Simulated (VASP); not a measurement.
# Li2GeS3 in VASP: further runs

Li2GeS3 is run at these levels: PBE+D3(BJ); tasks: single point.

Everything below comes from runs of VASP 6.6.1. Logs are shortened: lines on timing, memory, paths and dates and some standing lists are left out, and cuts for length are marked.

### 1 The cell of the first run

The cell holds a disordered packing, 24 atoms: a = 8.162 Å, b = 8.112 Å, c = 8.237 Å, α = 91.18°, β = 95.36°, γ = 86.30°.

### 2 Single point, PBE+D3(BJ)

Contents of INCAR:

```
ALGO = Normal
EDIFF = 1E-7
ENCUT = 520
GGA = PE
ISIF = 2
ISMEAR = -1
ISYM = 0
IVDW = 12
LASPH = True
LCHARG = False
LREAL = Auto
LWAVE = False
NBANDS = 94
NELM = 100
PREC = Accurate
SIGMA = 0.062
```

Contents of KPOINTS:

```
Automatic mesh
0
Gamma
  1 1 1
  0.25 0.25 0.25
```

Contents of POSCAR:

```
Li2GeS3
1.0
    8.1492130000      0.2608840000     -0.3825630000
    0.2608840000      8.1074400000     -0.0781450000
   -0.3825630000     -0.0781450000      8.2274370000
Ge S Li
4 12 8
Direct
    0.3908582593      0.4648409035      0.4630289968
    0.1480572504      0.3119497822      0.2393743692
    0.8388394326      0.3887280228      0.3053670397
    0.3351260418      0.3564126669      0.8433979734
    0.6322748775      0.4203596252      0.1008873088
    0.1597445164      0.3249044841      0.5881553395
    0.9680441235      0.6671912780      0.3060653672
    0.7801693252     -0.0418086094      0.7669320086
    0.0640763503      0.3654473982      0.9600018970
    0.5390978624      0.0082595626      0.8215485988
    0.2105305140      0.6470207799      0.2491547032
    0.7174978163      0.3932594271      0.5307429732
    0.1065102905      0.0646947760      0.5173183908
    0.9069460194      0.8714830334      0.9636459120
    0.5880087147      0.9072537826      0.2898927971
    0.3456048787      0.6188880030      0.7142764681
    0.7051828505      0.7196463014      0.1257295105
    0.7514714008      0.7110846287      0.5290399503
    0.1946625587      0.7114080486      0.9606042166
    0.8553827507      0.9504230683      0.2788492458
    0.5950024805      0.0999452925      0.0801726174
    0.4511210585      0.9782297071      0.5112153379
    0.7920975449      0.3640183014      0.8420003001
    0.0397319909      0.0881958396      0.7788843662
```

Potentials or basis: VASP PAW PBE potentials, release 64 (Ge_d, S, Li_sv).

Command:

```sh
cat potpaw_PBE.64/Ge_d/POTCAR potpaw_PBE.64/S/POTCAR potpaw_PBE.64/Li_sv/POTCAR > POTCAR
mpirun -np 1 vasp_std > vasp.out
```

OUTCAR:

```text
EDIFF = 1E-7
   ENCUT = 520
   GGA = PE
   ISIF = 2
   ISMEAR = -1
   ISYM = 0
   IVDW = 12
   LASPH = True
   LREAL = Auto
   NELM = 100
   PREC = Accurate
 IVDW          = 12

 ion  position               nearest neighbor table
   1  0.391  0.465  0.463-  16 2.44   6 2.57  11 2.61  12 2.70   2 2.90
   2  0.148  0.312  0.239-   9 2.38   3 2.66  11 2.80   1 2.90
   3  0.839  0.389  0.305-  12 2.18   5 2.28   7 2.55   2 2.66
   4  0.335  0.356  0.843-  16 2.41   6 2.45   9 2.49
   5  0.632  0.420  0.101-   3 2.28  17 2.54  23 2.62  21 2.64
   6  0.160  0.325  0.588-  13 2.24   4 2.45   1 2.57
   7  0.968  0.667  0.306-  11 2.07  20 2.43  17 2.51   3 2.55  18 2.67
   8  0.780  0.958  0.767-  14 1.96  10 2.07  24 2.42
   9  0.064  0.365  0.960-  23 2.34   2 2.38   4 2.49  24 2.68
  10  0.539  0.008  0.822-   8 2.07  21 2.26  22 2.60
  11  0.211  0.647  0.249-   7 2.07  19 2.43   1 2.61   2 2.80
  12  0.717  0.393  0.531-   3 2.18  23 2.59  18 2.61   1 2.70
  13  0.107  0.065  0.517-   6 2.24  24 2.27
  14  0.907  0.871  0.964-   8 1.96  17 2.60  19 2.61  24 2.69
  15  0.588  0.907  0.290-  17 2.24  20 2.24  22 2.27  21 2.36
  16  0.346  0.619  0.714-   4 2.41   1 2.44  19 2.55
  17  0.705  0.720  0.126-  15 2.24   7 2.51   5 2.54  20 2.55  14 2.60
  18  0.751  0.711  0.529-  12 2.61   7 2.67
  19  0.195  0.711  0.961-  11 2.43  16 2.55  14 2.61
  20  0.855  0.950  0.279-  15 2.24   7 2.43  17 2.55
  21  0.595  0.100  0.080-  10 2.26  15 2.36   5 2.64
  22  0.451  0.978  0.511-  15 2.27  10 2.60
  23  0.792  0.364  0.842-   9 2.34  12 2.59   5 2.62
  24  0.040  0.088  0.779-  13 2.27   8 2.42   9 2.68  14 2.69

IMPORTANT INFORMATION: All symmetrisations will be switched off!
NOSYMM: (Re-)initialisation of all symmetry stuff for point group C_1.

----------------------------------------------------------------------------------------

                                     Primitive cell

  volume of cell :     541.7999

  direct lattice vectors                    reciprocal lattice vectors
     8.149213000  0.260884000 -0.382563000     0.123103270 -0.003906444  0.005687006
     0.260884000  8.107440000 -0.078145000    -0.003906444  0.123478753  0.000991170
    -0.382563000 -0.078145000  8.227437000     0.005687006  0.000991170  0.121818386

  length of vectors
     8.162357958  8.112012725  8.236697195     0.123296461  0.123544507  0.121955088

  position of ions in fractional coordinates (direct lattice)
     0.390858259  0.464840903  0.463028997
     0.148057250  0.311949782  0.239374369
     0.838839433  0.388728023  0.305367040
     0.335126042  0.356412667  0.843397973
     0.632274878  0.420359625  0.100887309
     0.159744516  0.324904484  0.588155339
[... 16 lines left out ...]
     0.792097545  0.364018301  0.842000300
     0.039731991  0.088195840  0.778884366

  ion indices of the primitive-cell ions
   primitive index   ion index
                 1           1
                 2           2
                 3           3
                 4           4
                 5           5
                 6           6
[... 16 lines left out ...]
                23          23
                24          24

----------------------------------------------------------------------------------------

 KPOINTS: Automatic mesh

Automatic generation of k-mesh.
 Grid dimensions read from file:
 generate k-points for:    1    1    1

 Generating k-lattice:

  Cartesian coordinates                     Fractional coordinates (reciprocal lattice)
     0.123103270 -0.003906444  0.005687006     1.000000000  0.000000000 -0.000000000
    -0.003906444  0.123478753  0.000991170     0.000000000  1.000000000 -0.000000000
     0.005687006  0.000991170  0.121818386    -0.000000000 -0.000000000  1.000000000

  Length of vectors
     0.123296461  0.123544507  0.121955088

  Shift w.r.t. Gamma in fractional coordinates (k-lattice)
     0.250000000  0.250000000  0.250000000

 Subroutine IBZKPT returns following result:
 ===========================================

 Found      1 irreducible k-points:

 Following reciprocal coordinates:
            Coordinates               Weight
  0.250000  0.250000  0.250000      2.000000
   k-points           NKPTS =      1   k-points in BZ     NKDIM =      1   number of bands    NBANDS=     94
   number of dos      NEDOS =    301   number of ions     NIONS =     24
   total plane-waves  NPLWV = 245760
   dimension x,y,z NGX =    64 NGY =   60 NGZ =   64
   dimension x,y,z NGXF=   128 NGYF=  120 NGZF=  128
   ions per type =               4  12   8
   NGX,Y,Z   is equivalent  to a cutoff of  13.04, 12.30, 12.92 a.u.
   NGXF,Y,Z  is equivalent  to a cutoff of  26.07, 24.59, 25.83 a.u.
 SYSTEM =  unknown system
   PREC   = accura    normal or accurate (medium, high low for compatibility)
   ISTART =      0    job   : 0-new  1-cont  2-samecut
   ICHARG =      2    charge: 1-file 2-atom 10-const
   ISPIN  =      1    spin polarized calculation?
   LNONCOLLINEAR =      F non collinear calculations
   LSORBIT =      F    spin-orbit coupling
   LASPH  =      T    aspherical Exc in radial PAW
   ENCUT  =  520.0 eV  38.22 Ry    6.18 a.u.  15.18 15.08 15.31*2*pi/ulx,y,z
   NELM   =    100;   NELMIN=  2; NELMDL= -5     # of ELM steps
   EDIFF  = 0.1E-06   stopping-criterion for ELM
   LREAL  =      T    real-space projection
   EDIFFG = 0.1E-05   stopping-criterion for IOM
   NSW    =      0    number of steps for IOM
   IBRION =     -1    ionic relax: 0-MD 1-quasi-New 2-CG
   NFREE  =      0    steps in history (QN), initial steepest desc. (CG)
   ISIF   =      2    stress and relaxation
   ISYM   =      0    0-nonsym 1-usesym 2-fastsym
   POTIM  = 0.5000    time-step for ionic-motion
   TEBEG  =    0.0;   TEEND  =   0.0 temperature during run
   PSTRESS=    0.0 pullay stress
   NELECT =     152.0000    total number of electrons
   NUPDOWN=      -1.0000    fix difference up-down
   EMIN   =  10.00;   EMAX   =-10.00  energy-range for DOS
   EFERMI =   0.00;   METHOD = LEGACY
   ISMEAR =    -1;   SIGMA  =   0.06  broadening in eV -4-tet -1-fermi 0-gaus
   EFERMI_NEDOS =   21; number of points for ismear=-14 and -15
   IALGO  =     38    algorithm
   IMIX   =      4    mixing-type and parameters
     AMIX     =   0.40;   BMIX     =  1.00
     AMIX_MAG =   1.60;   BMIX_MAG =  1.00
  volume/ion in A,a.u.               =      22.57       152.34
  Fermi-wavevector in a.u.,A,eV,Ry     =   1.071708  2.025234 15.627074  1.148558
  Thomas-Fermi vector in A             =   2.207456
   LORBIT       =      0    0 simple, 1 ext, 2 COOP (PROOUT), +10 PAW based schemes
   GGA     = PE    functional components
   LHFCALC =     F    Hartree Fock is set to
   AEXX    =    0.0000 exact exchange contribution
   IVDW    =    12    specifies the selected vdW correction
   LEPSILON=     F    determine dielectric tensor
   LRPA    =     F    only Hartree local field effects (RPA)
 non-spin polarized calculation
  energy-cutoff  :      520.00
  volume of cell :      541.80
 maximum number of plane-waves:     14581
 NGX is ok and might be reduce to    60
   NGX = 31   NGY = 31   NGZ = 31

 number of electron     151.9999996 magnetization

 Free energy of the ion-electron system (eV)
  ---------------------------------------------------
  ext. energy  EPLUGINS =         0.00000000
  ---------------------------------------------------
  free energy    TOTEN  =       -95.57380060 eV

  energy without entropy =      -95.57372316  energy(sigma->0) =      -95.57376188

 E-fermi :   2.8133     XC(G=0):  -8.1093

 val. band max:        2.1578008854   @ k =   0.2500   0.2500   0.2500
 cond. band min:       3.4658811394   @ k =   0.2500   0.2500   0.2500
 fundamental gap:      1.3080802540
 Fermi energy:         2.8132638832

 k-point     1 :       0.2500    0.2500    0.2500
  band No.  band energies     occupation
      1     -44.2059      2.00000
      2     -44.1306      2.00000
      3     -43.8097      2.00000
      4     -43.7499      2.00000
      5     -43.4663      2.00000
      6     -43.3421      2.00000
[... 80 lines left out ...]
     87       5.6497      0.00000
     88       5.8820      0.00000
 [bands above 88 left out]

------------------------ aborting loop because EDIFF is reached ----------------------------------------

 Edisp (eV)   -5.24893

 E8    (eV) :    -2.0474

  FORCE on cell =-STRESS in cart. coord.  units (eV):
  Direction    XX          YY          ZZ          XY          YZ          ZX
  --------------------------------------------------------------------------------------
  -------------------------------------------------------------------------------------
  Total      -1.27105    -7.98074    -0.76706    -4.66590    -1.30317     2.20844
  in kB      -3.75868   -23.60015    -2.26829   -13.79772    -3.85365     6.53067
  external pressure =       -9.88 kB  Pullay stress =        0.00 kB

 VOLUME and BASIS-vectors are now :
 -----------------------------------------------------------------------------
  energy-cutoff  :      520.00
  volume of cell :      541.80
      direct lattice vectors                 reciprocal lattice vectors
     8.149213000  0.260884000 -0.382563000     0.123103270 -0.003906444  0.005687006
     0.260884000  8.107440000 -0.078145000    -0.003906444  0.123478753  0.000991170
    -0.382563000 -0.078145000  8.227437000     0.005687006  0.000991170  0.121818386

 POSITION                                       TOTAL-FORCE (eV/Angst)
 -----------------------------------------------------------------------------------
      3.12932      3.83445      3.62369         0.388872      0.090017     -0.059363
      1.19636      2.54903      1.88842         0.060957     -0.191250     -0.576125
      6.82047      3.34657      2.16110         0.723762      0.038993     -0.713572
      2.50134      2.91112      6.78295         0.019739     -0.026109      0.092665
      5.22361      3.56511      0.55531         0.091745     -0.319396     -0.312080
      1.16155      2.62986      4.75251        -0.513416     -1.079237     -0.322056
[... 16 lines left out ...]
      6.22782      3.09210      6.59603        -0.304537      0.137575     -0.000381
      0.04882      0.66454      6.38613        -0.125468      0.221622      0.510364
 -----------------------------------------------------------------------------------
    total drift:                                0.004533      0.007813      0.003177

  FREE ENERGIE OF THE ION-ELECTRON SYSTEM (eV)
  ---------------------------------------------------
  free  energy   TOTEN  =      -100.8227325068 eV

  energy  without entropy=     -100.8226550663  energy(sigma->0) =     -100.82269379
```

Run time: 75 s. Hardware: 1 thread of Intel Xeon 6975P-C (Granite Rapids), shared host; peak memory 0.51 GiB.

Results:

| Quantity | Value |
| --- | --- |
| Free energy | -100.8227 eV |
| Largest force | 2.584 eV/Å |
| Dispersion energy per atom | -0.219 eV |

Forces in eV/Å, atoms in the order of the input:
```
Ge   0.389  0.090 -0.059
Ge   0.061 -0.191 -0.576
Ge   0.724  0.039 -0.714
Ge   0.020 -0.026  0.093
S    0.092 -0.319 -0.312
S   -0.513 -1.079 -0.322
S   -0.859  0.546  0.493
S   -0.904  0.563 -2.190
S   -0.097 -0.337 -0.088
S   -0.300  0.019 -0.822
S    0.055 -0.142  0.230
S   -0.032  0.565  1.199
S    0.847  0.822 -0.128
S    1.374 -0.884  2.002
S    0.018 -0.071  0.517
S   -0.029 -0.215  0.021
Li  -0.055 -0.530 -0.562
Li  -0.077  0.087 -0.059
Li  -0.271 -0.136 -0.222
Li   0.676  0.270  0.235
Li  -0.162  0.419  0.490
Li  -0.527  0.150  0.266
Li  -0.305  0.138  0.000
Li  -0.125  0.222  0.510
```

Levels at points of the mesh, in eV from the Fermi level:
| k point | band 73 | band 74 | band 75 | band 76 | band 77 | band 78 | band 79 | band 80 |
| --- | --- | --- | --- | --- | --- | --- | --- | --- |
| (0.25, 0.25, 0.25) | -1.43 | -1.09 | -0.84 | -0.66 | 0.65 | 1.07 | 1.27 | 1.41 |

Caveat: the k points lie up to 0.78 Å⁻¹ apart; the cutoff is under 1.25 times the usual one of these potentials, so pressure, stress and relaxed cells hold a basis-set (Pulay) error; the atoms stand as in a frame of molecular dynamics.

### 3 Single point, PBE+D3(BJ)

Contents of INCAR:

```
  ALGO = Normal
  EDIFF = 1E-7
  ENCUT = 520
  GGA = PE
  ISIF = 2
  ISMEAR = -1
  ISYM = 0
  IVDW = 12
  LASPH = T
  LCHARG = F
  LREAL = Auto
  LWAVE = F
  NBANDS = 94
  NELM = 60
  PREC = Accurate
  SIGMA = 0.05
```

KPOINTS is that of step 2.

Contents of POSCAR:

```
Li2GeS3
1.0
    8.1492130000      0.2608840000     -0.3825630000
    0.2608840000      8.1074400000     -0.0781450000
   -0.3825630000     -0.0781450000      8.2274370000
Ge S Li
4 12 8
Direct
    0.4042858996      0.4577154628      0.4592408306
    0.1556339554      0.3063098632      0.2429105658
    0.8527939202      0.4096612685      0.3191431767
    0.3336418366      0.3522866500      0.8324101980
    0.6425854061      0.4209297615      0.0958095403
    0.1544078733      0.3064049454      0.5779800871
    0.9495034714      0.6913073504      0.3276873599
    0.7891686809      0.9152452505      0.7485499528
    0.0544326538      0.3427836887      0.9563733822
    0.5475449543     -0.0017527787      0.7877557093
    0.2024768931      0.6607249762      0.2883496429
    0.7188653204      0.4278417827      0.5471116910
    0.1156907852      0.0556032598      0.5208262464
    0.9298642367      0.8717122061      0.9811390354
    0.6018517921      0.9094330712      0.3089712962
    0.3369893078      0.6000604700      0.7085338199
    0.7039864200      0.7380537235      0.0960147571
    0.6806402306      0.7380094513      0.5071532626
    0.1480182482      0.6614656230      0.9540782307
    0.8652754944      0.9843263904      0.3238298360
    0.5378655184      0.1331998083      0.1094626851
    0.3732450828      0.9612652480      0.5316781923
    0.7431038379      0.3491323406      0.8232696258
    0.0305690460      0.0837760942      0.8241427153
```

Potentials or basis: VASP PAW PBE potentials, release 64 (Ge_d, S, Li_sv).

Command:

```sh
cat potpaw_PBE.64/Ge_d/POTCAR potpaw_PBE.64/S/POTCAR potpaw_PBE.64/Li_sv/POTCAR > POTCAR
mpirun -np 1 vasp_std > vasp.out
```

Run time: 68 s. Hardware: 1 thread of Intel Xeon 6975P-C (Granite Rapids), shared host; peak memory 0.52 GiB.

Results (log left out):

- Free energy: -101.5562 eV
- Largest force: 1.212 eV/Å
- Dispersion energy per atom: -0.219 eV

Forces on the atoms (eV/Å):
```
Ge  -0.054 -0.105 -0.147
Ge   0.032  0.156 -0.752
Ge  -0.174  0.463 -0.766
Ge  -0.163 -0.866  0.298
S    0.111 -0.273  0.433
S    0.066 -0.199  0.321
S    0.095 -0.220  0.277
S    0.050  0.273  0.218
S    0.124  0.502  0.284
S    0.290  0.255  0.386
S   -0.157 -0.450 -0.596
S   -0.143  0.343  0.165
S   -0.783  0.498  0.075
S   -0.389 -0.034 -0.638
S   -0.848  0.529 -0.278
S    0.108  0.551  0.031
Li  -0.091 -0.212  0.070
Li   0.346 -0.460  0.543
Li  -0.176 -0.220  0.108
Li   0.238  0.041  0.114
Li   0.243 -0.103 -0.018
Li   1.112 -0.327 -0.355
Li   0.158  0.008  0.417
Li   0.006 -0.149 -0.190
```

Levels at points of the mesh, in eV from the Fermi level:
```
           k point  band 74  band 75  band 76  band 77  band 78  band 79
(0.25, 0.25, 0.25)    -1.18    -0.87    -0.61     0.61     0.99     1.14
```

Caveat: the k points lie up to 0.78 Å⁻¹ apart; the cutoff is under 1.25 times the usual one of these potentials, so pressure, stress and relaxed cells hold a basis-set (Pulay) error; the atoms stand as in a frame of molecular dynamics.

### 4 Single point, PBE+D3(BJ)

Contents of INCAR:

```
SYSTEM = Li2GeS3
  ALGO = Normal
  EDIFF = 1E-6
  ENCUT = 520
  GGA = PE
  ISIF = 2
  ISMEAR = -1
  ISYM = 0
  IVDW = 12
  LASPH = .True.
  LCHARG = .False.
  LREAL = Auto
  LWAVE = .False.
  NBANDS = 94
  NELM = 80
  PREC = Accurate
  SIGMA = 0.05
```

KPOINTS is that of step 3.

Contents of POSCAR:

```
Li2GeS3
1.0
    8.1492130000      0.2608840000     -0.3825630000
    0.2608840000      8.1074400000     -0.0781450000
   -0.3825630000     -0.0781450000      8.2274370000
Ge S Li
4 12 8
Direct
    0.3922673782      0.4590122193      0.4637572424
    0.1579900223      0.3172335104      0.2329223973
    0.8357770850      0.4102228082      0.3022928344
    0.3185015382      0.3337287274      0.8449624270
    0.6217035909      0.4038904779      0.0975409246
    0.1575935830      0.2865089102      0.5873497072
    0.9227622694      0.7063647193      0.3205002449
    0.7952280089      0.9562176257      0.7390529322
    0.0261651204      0.3622409974      0.9707238268
    0.5494532100      0.0386839270      0.7840702304
    0.1760951086      0.6239535443      0.2558873830
    0.7240516705      0.4272483121      0.5527103639
    0.1220638109      0.0398583107      0.4951482248
    0.9062626332      0.8664714664      0.9587669847
    0.6003932692      0.8972016696      0.3212835388
    0.3343271603      0.5838332604      0.7182895295
    0.6922251481      0.7172835952      0.0894257660
    0.7125006684      0.7084517051      0.5375099623
    0.0934946383      0.6610059908      0.9353978526
    0.8674490187      1.0075253232      0.3293707342
    0.5447775294      0.0869276759      0.1006034673
    0.4084163857      1.0007275589      0.5075684995
    0.7462562905      0.3351318078      0.8294241476
    0.0431717866      0.0987456174      0.8009981000
```

Command:

```sh
cat potpaw_PBE.64/Ge_d/POTCAR potpaw_PBE.64/S/POTCAR potpaw_PBE.64/Li_sv/POTCAR > POTCAR
mpirun -np 1 vasp_std > vasp.out
```

It took 69 s on 1 thread of Intel Xeon 6975P-C (Granite Rapids), shared host; peak memory 0.52 GiB.

Results (log left out):

- Free energy: -102.0963 eV
- Largest force: 1.133 eV/Å
- Dispersion energy per atom: -0.219 eV

Forces in eV/Å, atoms in the order of the input:
```
Ge   0.414 -0.121  0.089
Ge  -0.472  0.298 -0.240
Ge   0.103  0.356  0.183
Ge   0.032 -0.219  0.313
S    0.057 -0.074  0.324
S   -0.245 -0.328 -0.748
S    0.735 -0.601 -0.619
S   -0.595 -0.121 -0.375
S    0.260 -0.156 -0.849
S    0.308  0.248  0.186
S   -0.424  0.287  0.441
S   -0.402 -0.208 -0.146
S    0.045  0.369  0.708
S   -0.354  0.579  0.347
S   -0.038 -0.014 -0.166
S   -0.038  0.163  0.280
Li  -0.046 -0.070  0.231
Li   0.090  0.595  0.009
Li   0.433 -0.772 -0.083
Li  -0.137 -0.177  0.036
Li   0.150  0.197 -0.105
Li   0.318 -0.140 -0.071
Li  -0.155 -0.113  0.239
Li  -0.038  0.021  0.015
```

Levels at points of the mesh, in eV from the Fermi level:
```tsv
k point	band 72	band 73	band 74	band 75	band 76	band 77	band 78	band 79	band 80	band 81
(0.25, 0.25, 0.25)	-1.59	-1.47	-1.20	-0.98	-0.80	0.80	0.90	1.32	1.36	1.83
```

Caveat: the k points lie up to 0.78 Å⁻¹ apart; the cutoff is under 1.25 times the usual one of these potentials, so pressure, stress and relaxed cells hold a basis-set (Pulay) error; the atoms stand as in a frame of molecular dynamics.

### 5 Overview

| cell | smearing | largest force (eV/Å) |
| --- | --- | --- |
| as given, atomic positions A | fermi-dirac 0.062 eV | 2.58 |
| as given, atomic positions B | fermi-dirac 0.05 eV | 1.21 |
| as given, atomic positions C | fermi-dirac 0.05 eV | 1.13 |

Alike in all rows: task single point; level PBE+D3(BJ); potentials or basis VASP PAW PBE potentials, release 64 (Ge_d, S, Li_sv); no spin polarisation; k mesh 1 × 1 × 1, shifted; cutoff (eV) 520.

Caveats: all runs use coarse meshes; the cutoff is under 1.25 times the usual one of these potentials, so pressure, stress and relaxed cells hold a basis-set (Pulay) error; the atoms stand as in a frame of molecular dynamics.

Total energies depend on the potentials used, so only differences within one code and one set of settings carry meaning.
